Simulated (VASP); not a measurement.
The input files of a VASP run:

INCAR:
```
! general
SYSTEM=LiF
PREC  =Accurate
ENCUT =400
LREAL =.FALSE.
LASPH =.TRUE.

! electronic loop
EDIFF =1E-6
NELM  =100   ! most electronic steps
ALGO  =Normal   ! blocked Davidson

! smearing
ISMEAR=-1
SIGMA =0.01   ! width (eV)

! functional
GGA   =PE   ! PBE

! ions
ISIF  =2   ! forces and stress, cell fixed

! output
LWAVE =.FALSE.
LCHARG=.FALSE.
```

KPOINTS:
```
Regular mesh
0
G
  7 7 7
```

### POSCAR
```
LiF
1
    0.0000000000     2.0150000000     2.0150000000
    2.0150000000     0.0000000000     2.0150000000
    2.0150000000     2.0150000000     0.0000000000
Li F
1 1
Direct
 -0.0028730000  -0.0007000000   0.0048100000
  0.5028730000   0.5007000000   0.4951900000
```

POTCAR, in this order: Li_sv F (PBE.64 set). Program: vasp_std.

Question: Write an equivalent input for Quantum ESPRESSO's pw.x.

Answer: One equivalent input (not run):
```
&CONTROL
  calculation = 'scf'
  pseudo_dir = './pseudo'
  outdir = './out'
  tprnfor = .true.
  tstress = .true.
/
&SYSTEM
  ibrav = 0
  nat = 2
  ntyp = 2
  ecutwfc = 84
  occupations = 'smearing'
  smearing = 'fermi-dirac'
  degauss = 0.000735
  input_dft = 'pbe'
/
&ELECTRONS
  conv_thr = 7.3e-08
  electron_maxstep = 100
/
ATOMIC_SPECIES
  Li 6.940 Li.upf
  F 18.998 F.upf
CELL_PARAMETERS angstrom
     0.0000000    2.0150000    2.0150000
     2.0150000    0.0000000    2.0150000
     2.0150000    2.0150000    0.0000000
ATOMIC_POSITIONS crystal
  Li  -0.0028730 -0.0007000  0.0048100
  F    0.5028730  0.5007000  0.4951900
K_POINTS automatic
  7 7 7 0 0 0
```
What does not carry over: the potentials are each code's own (VASP's PAW set, PseudoDojo norm-conserving files in pw.x), so ENCUT and ecutwfc are chosen apart and not converted; conv_thr bounds pw.x's estimated SCF error, while EDIFF bounds the energy change between steps.

The structure is a typed LiF crystal (Fm-3m). The cell was not relaxed at this level, atoms are displaced from their ideal sites.
